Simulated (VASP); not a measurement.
Computed with PBEsol GGA, VASP's PBE PAW potentials (set 64) (plane waves; VASP).

A VASP calculation is set up with these files.

### KPOINTS
```
k-points along high-symmetry lines
15
Line-mode
Reciprocal
  0.000000   0.000000   0.000000 ! GAMMA
 -0.500000  -0.500000   0.000000 ! X

 -0.500000  -0.500000   0.000000 ! X
 -0.375000  -0.375000   0.250000 ! U

 -0.375000  -0.000000   0.375000 ! K
  0.000000   0.000000   0.000000 ! GAMMA

  0.000000   0.000000   0.000000 ! GAMMA
 -0.000000  -0.000000   0.500000 ! L

 -0.000000  -0.000000   0.500000 ! L
 -0.500000  -0.250000   0.250000 ! W

 -0.500000  -0.250000   0.250000 ! W
 -0.500000  -0.500000   0.000000 ! X
```

INCAR:
```
SIGMA = 0.05   ! width (eV)
EDIFF = 1E-7   ! SCF stop (eV)
ALGO = Normal   ! blocked Davidson
LASPH = .TRUE.   ! aspherical one-centre terms
ICHARG = 11
GGA = PS
ISMEAR = 0   ! Gaussian
LREAL = .FALSE.   ! projection in real space or not
PREC = Accurate
SYSTEM = AlN
LWAVE = .FALSE.
LORBIT = 11   ! lm-projected
NELM = 100   ! most electronic steps
ENCUT = 520   ! plane-wave cut-off (eV)
LCHARG = .FALSE.
```

**POSCAR**
```
AlN
1.0
  0.0000000000   2.1887657021   2.1887657021
  2.1887657021   0.0000000000   2.1887657021
  2.1887657021   2.1887657021   0.0000000000
Al N
1 1
Cart
  0.0000000000   0.0000000000   0.0000000000
  1.0943828510   1.0943828510   1.0943828510
```

POTCAR, in this order: Al N (PBE.64 set). Program: vasp_std. Read from the step before: CHGCAR.

What VASP printed:

**OSZICAR**
```
       N       E                     dE             d eps       ncg     rms          rms(c)
DAV:   1     0.966011508343E+01    0.96601E+01   -0.39767E+03  1472   0.821E+02
DAV:   2    -0.141739019280E+02   -0.23834E+02   -0.22675E+02  2024   0.127E+02
DAV:   3    -0.145822596782E+02   -0.40836E+00   -0.40836E+00  1680   0.221E+01
DAV:   4    -0.145837752791E+02   -0.15156E-02   -0.15156E-02  2192   0.121E+00
DAV:   5    -0.145837792817E+02   -0.40025E-05   -0.40025E-05  1656   0.460E-02
DAV:   6    -0.145837793348E+02   -0.53116E-07   -0.53116E-07  2200   0.415E-03
   1 F= -.14583779E+02 E0= -.14583779E+02  d E =-.624684E-20
```

**OUTCAR**
```
 val. band max:        5.8164397043   @ k =  -0.0268   0.0000   0.0268

 cond. band min:       9.0003437545   @ k =  -0.5000  -0.5000   0.0000



 k-point     1 :       0.0000    0.0000    0.0000
  band No.  band energies     occupation
      1      -9.1036      2.00000
      2       5.8164      2.00000
      3       5.8164      2.00000
      4       5.8164      2.00000
      5       9.8917      0.00000
      6      18.2213      0.00000
      7      18.2213      0.00000
      8      18.2213      0.00000

 k-point     2 :      -0.0357   -0.0357    0.0000
  band No.  band energies     occupation
      1      -9.0784      2.00000
      2       5.6920      2.00000
      3       5.7885      2.00000
      4       5.7885      2.00000
      5      10.0275      0.00000
      6      18.1324      0.00000
      7      18.2583      0.00000
      8      18.2583      0.00000

 k-point     3 :      -0.0714   -0.0714    0.0000
  band No.  band energies     occupation
      1      -9.0033      2.00000
      2       5.3642      2.00000
      3       5.7076      2.00000
      4       5.7076      2.00000
      5      10.3834      0.00000
      6      17.8849      0.00000
      7      18.3668      0.00000
      8      18.3668      0.00000

 k-point     4 :      -0.1071   -0.1071    0.0000
  band No.  band energies     occupation
      1      -8.8795      2.00000
      2       4.9180      2.00000
      3       5.5805      2.00000
      4       5.5805      2.00000
      5      10.8539      0.00000
      6      17.5247      0.00000
      7      18.5399      0.00000
      8      18.5400      0.00000

 k-point     5 :      -0.1429   -0.1429    0.0000
  band No.  band energies     occupation
      1      -8.7098      2.00000
      2       4.4190      2.00000
      3       5.4177      2.00000
      4       5.4177      2.00000
      5      11.3309      0.00000
      6      17.1076      0.00000
      7      18.7680      0.00000
      8      18.7680      0.00000
...
```

The valence band maximum lies at Γ, as the eigenvalues of k-point 1 show; the k-point printed beside it at the top of the OUTCAR is a neighbouring one on the path.

The density is held fixed in this step, so its total energy and stress have no physical meaning.

The compound is AlN in the zinc blende structure, a metastable form; wurtzite is the usual one. It was relaxed first.
